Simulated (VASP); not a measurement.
# CaAl2Ge2 (P1) in VASP: single point with r2SCAN

Aim: the single point of CaAl2Ge2 with r2SCAN.

All numbers are computed with VASP 6.6.1; they aren't measurements. Logs are shortened: lines on timing, memory, paths and dates and some standing lists are left out, and cuts for length are marked.

## Step 1: The structure

The typed cell holds 5 atoms: a = 4.219 Å, b = 4.209 Å, c = 7.279 Å, α = 91.23°, β = 90.38°, γ = 60.76°.

The cell was built by a generator and needn't be a form met in nature.

## Step 2: Single point, r2SCAN

Contents of POSCAR:

```
CaAl2Ge2
1.0
    2.1361901000      3.6384497400     -0.0140855900
   -2.1260165100      3.6325762400     -0.0450784800
    0.0536186600     -0.0590940500      7.2781117800
Ca Al Ge
1 2 2
Direct
    0.9954540000      0.9706340000      0.0032510000
    0.3048930000      0.3710180000      0.6391600000
    0.6773540000      0.6499470000      0.3579290000
    0.3085040000      0.3038250000      0.2696670000
    0.6814860000      0.6627720000      0.7471370000
```

Contents of INCAR.step1:

```
SYSTEM = CaAl2Ge2
PREC = Accurate ; ENCUT = 520
ISMEAR = -5 ; SIGMA = 0.1
LREAL = .False. ; LASPH = .True.
NELM = 100 ; GGA = PE
ALGO = Normal ; EDIFF = 1E-4
LWAVE = .True. ; LCHARG = .False.
```

Contents of INCAR.step2:

```
SYSTEM = CaAl2Ge2
PREC = Accurate ; ENCUT = 520
EDIFF = 1E-6 ; ISMEAR = -1
SIGMA = 0.1 ; LREAL = .False.
LASPH = .True. ; NELM = 100
ALGO = Normal ; ISIF = 2
LWAVE = .False. ; LCHARG = .False.
METAGGA = R2SCAN ; LMIXTAU = .True.
LORBIT = 11 ; ISTART = 1
```

Contents of KPOINTS:

```
Automatic mesh
0
Gamma
  5 5 3
  0 0.5 0.5
```

Potentials or basis: VASP PAW PBE potentials, release 64 (Ca_sv, Al, Ge_d).

Run with:

```sh
$ cat potpaw_PBE.64/Ca_sv/POTCAR potpaw_PBE.64/Al/POTCAR potpaw_PBE.64/Ge_d/POTCAR > POTCAR
$ cp INCAR.step1 INCAR
$ mpirun -np 1 vasp_std > vasp.out
$ cp INCAR.step2 INCAR
$ mpirun -np 1 vasp_std > vasp.out
```

OUTCAR:

```text
SYSTEM = CaAl2Ge2
   PREC = Accurate
   ENCUT = 520
   EDIFF = 1E-6
   ISMEAR = -1
   LREAL = .False.
   LASPH = .True.
   NELM = 100
   ISIF = 2
   METAGGA = R2SCAN
   LORBIT = 11
   ISTART = 1

 ion  position               nearest neighbor table
   1  0.995  0.971  0.003-   5 2.91   4 3.02
   2  0.305  0.371  0.639-   5 2.42   5 2.55   4 2.70   5 2.74   3 3.09   3 3.16   3 3.31
   3  0.677  0.650  0.358-   4 2.41   4 2.51   4 2.67   5 2.83   2 3.09   2 3.16   2 3.31
   4  0.309  0.304  0.270-   3 2.41   3 2.51   3 2.67   2 2.70   1 3.02
   5  0.681  0.663  0.747-   2 2.42   2 2.55   2 2.74   3 2.83   1 2.91

  LATTYP: Found a triclinic cell.
 ALAT       =     4.2092265809
 B/A-ratio  =     1.0023743290
 C/A-ratio  =     1.7291892083
 COS(alpha) =     0.0066098622
 COS(beta)  =     0.0214362591
 COS(gamma) =     0.4885232976

  Lattice vectors:

 A1 = (  -2.1260165100,   3.6325762400,  -0.0450784800)
 A2 = (   2.1361901000,   3.6384497400,  -0.0140855900)
 A3 = (  -0.0536186600,   0.0590940500,  -7.2781117800)

Analysis of symmetry for initial positions (statically):
=====================================================================
 Subroutine PRICEL returns:
 Original cell was already a primitive cell.

 Routine SETGRP: Setting up the symmetry group for a
 triclinic supercell.

 Subroutine GETGRP returns: Found  1 space group operations
 (whereof  1 operations were pure point group operations)
 out of a pool of  2 trial point group operations.

The static configuration has the point symmetry C_1 .

Analysis of symmetry for dynamics (positions and initial velocities):
=====================================================================
 Subroutine PRICEL returns:
 Original cell was already a primitive cell.

 Routine SETGRP: Setting up the symmetry group for a
 triclinic supercell.

 Subroutine GETGRP returns: Found  1 space group operations
 (whereof  1 operations were pure point group operations)
 out of a pool of  2 trial point group operations.

The dynamic configuration has the point symmetry C_1 .

 Subroutine INISYM returns: Found  1 space group operations
 (whereof  1 operations are pure point group operations),
 and found     1 'primitive' translations

----------------------------------------------------------------------------------------

                                     Primitive cell

  volume of cell :     112.7629

  direct lattice vectors                    reciprocal lattice vectors
     2.136190100  3.638449740 -0.014085590     0.234435647  0.137199162 -0.000613136
    -2.126016510  3.632576240 -0.045078480    -0.234830985  0.137883934  0.002849564
     0.053618660 -0.059094050  7.278111780    -0.001000762  0.001119539  0.137414737

  length of vectors
     4.219220669  4.209226581  7.278549179     0.271632212  0.272333786  0.137422942

  position of ions in fractional coordinates (direct lattice)
     0.995454000  0.970634000  0.003251000
     0.304893000  0.371018000  0.639160000
     0.677354000  0.649947000  0.357929000
     0.308504000  0.303825000  0.269667000
     0.681486000  0.662772000  0.747137000

  ion indices of the primitive-cell ions
   primitive index   ion index
                 1           1
                 2           2
                 3           3
                 4           4
                 5           5

----------------------------------------------------------------------------------------

 KPOINTS: Automatic mesh

Automatic generation of k-mesh.
 Grid dimensions read from file:
 generate k-points for:    5    5    3

 Generating k-lattice:

  Cartesian coordinates                     Fractional coordinates (reciprocal lattice)
     0.046887129  0.027439832 -0.000122627     0.200000000 -0.000000000  0.000000000
    -0.046966197  0.027576787  0.000569913     0.000000000  0.200000000  0.000000000
    -0.000333587  0.000373180  0.045804912     0.000000000  0.000000000  0.333333333

  Length of vectors
     0.054326442  0.054466757  0.045807647

  Shift w.r.t. Gamma in fractional coordinates (k-lattice)
     0.000000000  0.500000000  0.500000000

 Subroutine IBZKPT returns following result:
 ===========================================

 Found     38 irreducible k-points:

 Following reciprocal coordinates:
            Coordinates               Weight
  0.000000  0.100000  0.166667      2.000000
  0.200000  0.100000  0.166667      2.000000
  0.400000  0.100000  0.166667      2.000000
 -0.400000  0.100000  0.166667      2.000000
 -0.200000  0.100000  0.166667      2.000000
 -0.000000  0.300000  0.166667      2.000000
[... 16 lines left out ...]
  0.400000 -0.100000  0.166667      2.000000
 -0.400000 -0.100000  0.166667      2.000000
 [... further k-points ...]
   k-points           NKPTS =     38   k-points in BZ     NKDIM =     38   number of bands    NBANDS=     26
   number of dos      NEDOS =    301   number of ions     NIONS =      5
   total plane-waves  NPLWV =  55296
   dimension x,y,z NGX =    32 NGY =   32 NGZ =   54
   dimension x,y,z NGXF=    64 NGYF=   64 NGZF=  108
   ions per type =               1   2   2
   NGX,Y,Z   is equivalent  to a cutoff of  12.61, 12.64, 12.33 a.u.
   NGXF,Y,Z  is equivalent  to a cutoff of  25.22, 25.28, 24.67 a.u.
 SYSTEM =  CaAl2Ge2
   PREC   = accura    normal or accurate (medium, high low for compatibility)
   ISTART =      1    job   : 0-new  1-cont  2-samecut
   ICHARG =      0    charge: 1-file 2-atom 10-const
   ISPIN  =      1    spin polarized calculation?
   LNONCOLLINEAR =      F non collinear calculations
   LSORBIT =      F    spin-orbit coupling
   LASPH  =      T    aspherical Exc in radial PAW
   ENCUT  =  520.0 eV  38.22 Ry    6.18 a.u.   7.84  7.83 13.53*2*pi/ulx,y,z
   NELM   =    100;   NELMIN=  2; NELMDL=  0     # of ELM steps
   EDIFF  = 0.1E-05   stopping-criterion for ELM
   LREAL  =      F    real-space projection
   EDIFFG = 0.1E-04   stopping-criterion for IOM
   NSW    =      0    number of steps for IOM
   IBRION =     -1    ionic relax: 0-MD 1-quasi-New 2-CG
   NFREE  =      0    steps in history (QN), initial steepest desc. (CG)
   ISIF   =      2    stress and relaxation
   ISYM   =      2    0-nonsym 1-usesym 2-fastsym
   POTIM  = 0.5000    time-step for ionic-motion
   TEBEG  =    0.0;   TEEND  =   0.0 temperature during run
   PSTRESS=    0.0 pullay stress
   NELECT =      44.0000    total number of electrons
   NUPDOWN=      -1.0000    fix difference up-down
   EMIN   =  10.00;   EMAX   =-10.00  energy-range for DOS
   EFERMI =   0.00;   METHOD = LEGACY
   ISMEAR =    -1;   SIGMA  =   0.10  broadening in eV -4-tet -1-fermi 0-gaus
   EFERMI_NEDOS =   21; number of points for ismear=-14 and -15
   IALGO  =     38    algorithm
   IMIX   =      4    mixing-type and parameters
     AMIX     =   0.40;   BMIX     =  1.00
     AMIX_MAG =   1.60;   BMIX_MAG =  1.00
  volume/ion in A,a.u.               =      22.55       152.19
  Fermi-wavevector in a.u.,A,eV,Ry     =   1.196292  2.260663 19.471481  1.431114
  Thomas-Fermi vector in A             =   2.332236
   LORBIT       =     11    0 simple, 1 ext, 2 COOP (PROOUT), +10 PAW based schemes
   METAGGA = R2SCAN    functional components
   LHFCALC =     F    Hartree Fock is set to
   AEXX    =    0.0000 exact exchange contribution
   IVDW    =     0    specifies the selected vdW correction
   LEPSILON=     F    determine dielectric tensor
   LRPA    =     F    only Hartree local field effects (RPA)
 non-spin polarized calculation
  energy-cutoff  :      520.00
  volume of cell :      112.76
 maximum number of plane-waves:      3053
   NGX = 15   NGY = 15   NGZ = 27

 number of electron      43.9999987 magnetization

 Free energy of the ion-electron system (eV)
  ---------------------------------------------------
  ext. energy  EPLUGINS =         0.00000000
  ---------------------------------------------------
  free energy    TOTEN  =       -50.29422765 eV

  energy without entropy =      -50.28324651  energy(sigma->0) =      -50.28873708

 E-fermi :   4.9720     XC(G=0): -10.1798

 val. band max:        4.7767661869   @ k =  -0.0000  -0.1000   0.1667
 cond. band min:       5.0397373188   @ k =   0.0000   0.5000   0.1667
 fundamental gap:      0.2629711319
 Fermi energy:         4.9719825653

 k-point     1 :       0.0000    0.1000    0.1667
  band No.  band energies     occupation
      1     -38.0889      2.00000
      2     -19.7401      2.00000
      3     -19.7299      2.00000
      4     -19.7117      2.00000
      5     -19.7068      2.00000
      6     -19.6957      2.00000
[... 18 lines left out ...]
     25       7.3412      0.00000
     26       7.7070      0.00000

 k-point     2 :       0.2000    0.1000    0.1667
  band No.  band energies     occupation
      1     -38.0882      2.00000
      2     -19.7406      2.00000
      3     -19.7290      2.00000
      4     -19.7109      2.00000
      5     -19.7068      2.00000
      6     -19.6961      2.00000
[... 18 lines left out ...]
     25       7.3435      0.00000
     26       7.6129      0.00000

 k-point     3 :       0.4000    0.1000    0.1667
  band No.  band energies     occupation
      1     -38.0864      2.00000
      2     -19.7394      2.00000
      3     -19.7283      2.00000
      4     -19.7100      2.00000
      5     -19.7070      2.00000
      6     -19.6964      2.00000
[... 18 lines left out ...]
     25       7.8946      0.00000
     26       8.4139      0.00000

 k-point     4 :      -0.4000    0.1000    0.1667
  band No.  band energies     occupation
      1     -38.0859      2.00000
      2     -19.7384      2.00000
      3     -19.7284      2.00000
      4     -19.7103      2.00000
      5     -19.7071      2.00000
      6     -19.6962      2.00000
[... 18 lines left out ...]
     25       7.4675      0.00000
     26       8.1096      0.00000

 k-point     5 :      -0.2000    0.1000    0.1667
  band No.  band energies     occupation
      1     -38.0874      2.00000
      2     -19.7386      2.00000
      3     -19.7294      2.00000
      4     -19.7112      2.00000
      5     -19.7071      2.00000
      6     -19.6958      2.00000
[... 18 lines left out ...]
     25       7.7827      0.00000
     26       7.8572      0.00000

 k-point     6 :      -0.0000    0.3000    0.1667
  band No.  band energies     occupation
      1     -38.0870      2.00000
      2     -19.7380      2.00000
      3     -19.7301      2.00000
      4     -19.7118      2.00000
      5     -19.7063      2.00000
      6     -19.6957      2.00000
[... 427 lines left out ...]
 k-point    21 :      -0.0000   -0.1000    0.1667
  band No.  band energies     occupation
      1     -38.0889      2.00000
      2     -19.7401      2.00000
      3     -19.7299      2.00000
      4     -19.7117      2.00000
      5     -19.7068      2.00000
      6     -19.6957      2.00000
[... 18 lines left out ...]
     25       7.1503      0.00000
     26       7.5201      0.00000

 k-point    22 :       0.2000   -0.1000    0.1667
  band No.  band energies     occupation
      1     -38.0874      2.00000
      2     -19.7386      2.00000
      3     -19.7294      2.00000
      4     -19.7112      2.00000
      5     -19.7071      2.00000
      6     -19.6958      2.00000
[... 18 lines left out ...]
     25       7.8225      0.00000
     26       8.4053      0.00000

 k-point    23 :       0.4000   -0.1000    0.1667
  band No.  band energies     occupation
      1     -38.0859      2.00000
      2     -19.7384      2.00000
      3     -19.7284      2.00000
      4     -19.7103      2.00000
      5     -19.7071      2.00000
      6     -19.6962      2.00000
[... 18 lines left out ...]
     25       7.9034      0.00000
     26       8.2146      0.00000

 k-point    24 :      -0.4000   -0.1000    0.1667
  band No.  band energies     occupation
      1     -38.0864      2.00000
      2     -19.7394      2.00000
      3     -19.7283      2.00000
      4     -19.7100      2.00000
      5     -19.7070      2.00000
      6     -19.6964      2.00000
[... 18 lines left out ...]
     25       7.6584      0.00000
     26       8.1185      0.00000

 [... further k-points ...]

------------------------ aborting loop because EDIFF is reached ----------------------------------------

  FORCE on cell =-STRESS in cart. coord.  units (eV):
  Direction    XX          YY          ZZ          XY          YZ          ZX
  --------------------------------------------------------------------------------------
  -------------------------------------------------------------------------------------
  Total       -1.3030586     -0.9174025     -2.0678538      0.9227358      0.2331401     -1.2797417
  in kB      -18.5143509    -13.0348022    -29.3808511     13.1105802      3.3125425    -18.1830549
  external PRESSURE =     -20.3100014 kB  Pullay stress =       0.0000000 kB

 VOLUME and BASIS-vectors are now :
 -----------------------------------------------------------------------------
  energy-cutoff  :      520.00
  volume of cell :      112.76
      direct lattice vectors                 reciprocal lattice vectors
     2.136190100  3.638449740 -0.014085590     0.234435647  0.137199162 -0.000613136
    -2.126016510  3.632576240 -0.045078480    -0.234830985  0.137883934  0.002849564
     0.053618660 -0.059094050  7.278111780    -0.001000762  0.001119539  0.137414737

 POSITION                                       TOTAL-FORCE (eV/Angst)
 -----------------------------------------------------------------------------------
      0.06307      7.14762     -0.03412        -0.095721      0.254404     -0.016142
     -0.10321      2.41932      4.63086         1.228524      0.096282     -0.336643
      0.08435      4.80435      2.56621        -0.592081     -0.991993      0.842060
      0.02755      2.21021      1.94463         0.525482      1.128308     -0.057948
      0.08678      4.84297      5.39827        -1.066204     -0.487001     -0.431328
 -----------------------------------------------------------------------------------
    total drift:                               -0.002169      0.006171      0.005639

  FREE ENERGIE OF THE ION-ELECTRON SYSTEM (eV)
  ---------------------------------------------------
  free  energy   TOTEN  =       -50.2942276528 eV

  energy  without entropy=      -50.2832465079  energy(sigma->0) =      -50.28873708

 total charge

# of ion       s       p       d       tot
------------------------------------------
    1        2.030   5.847   0.238   8.116
    2        0.402   0.352   0.000   0.754
    3        0.402   0.352   0.000   0.755
    4        1.102   1.430   9.977  12.509
    5        1.109   1.399   9.974  12.482
--------------------------------------------------
tot          5.046   9.380  20.190  34.616
```

Run time: 3.6 min. Hardware: 1 thread of Intel Xeon Platinum 8488C (Sapphire Rapids), shared host; peak memory 0.3 GiB.

Results:

| Quantity | Value |
| --- | --- |
| Free energy | -50.2942 eV |
| Pressure | -2.0 GPa |
| Largest force | 1.430 eV/Å |
| Band gap on the k mesh | 0.26 eV, indirect (least direct gap 1.24 eV) |
| Valence electrons inside the program's atomic spheres | Ca 8.12; Al 0.75, 0.76; Ge 12.51, 12.48 |

Forces in eV/Å, atoms in the order of the input:
```
Ca  -0.096  0.254 -0.016
Al   1.229  0.096 -0.337
Al  -0.592 -0.992  0.842
Ge   0.525  1.128 -0.058
Ge  -1.066 -0.487 -0.431
```

Stress tensor (GPa, compression positive):
```
-1.85  1.31 -1.82
 1.31 -1.30  0.33
-1.82  0.33 -2.94
```

Caveat: the PAW data sets were made with another functional, which shifts forces and pressure a little. A k mesh can miss the band edges.
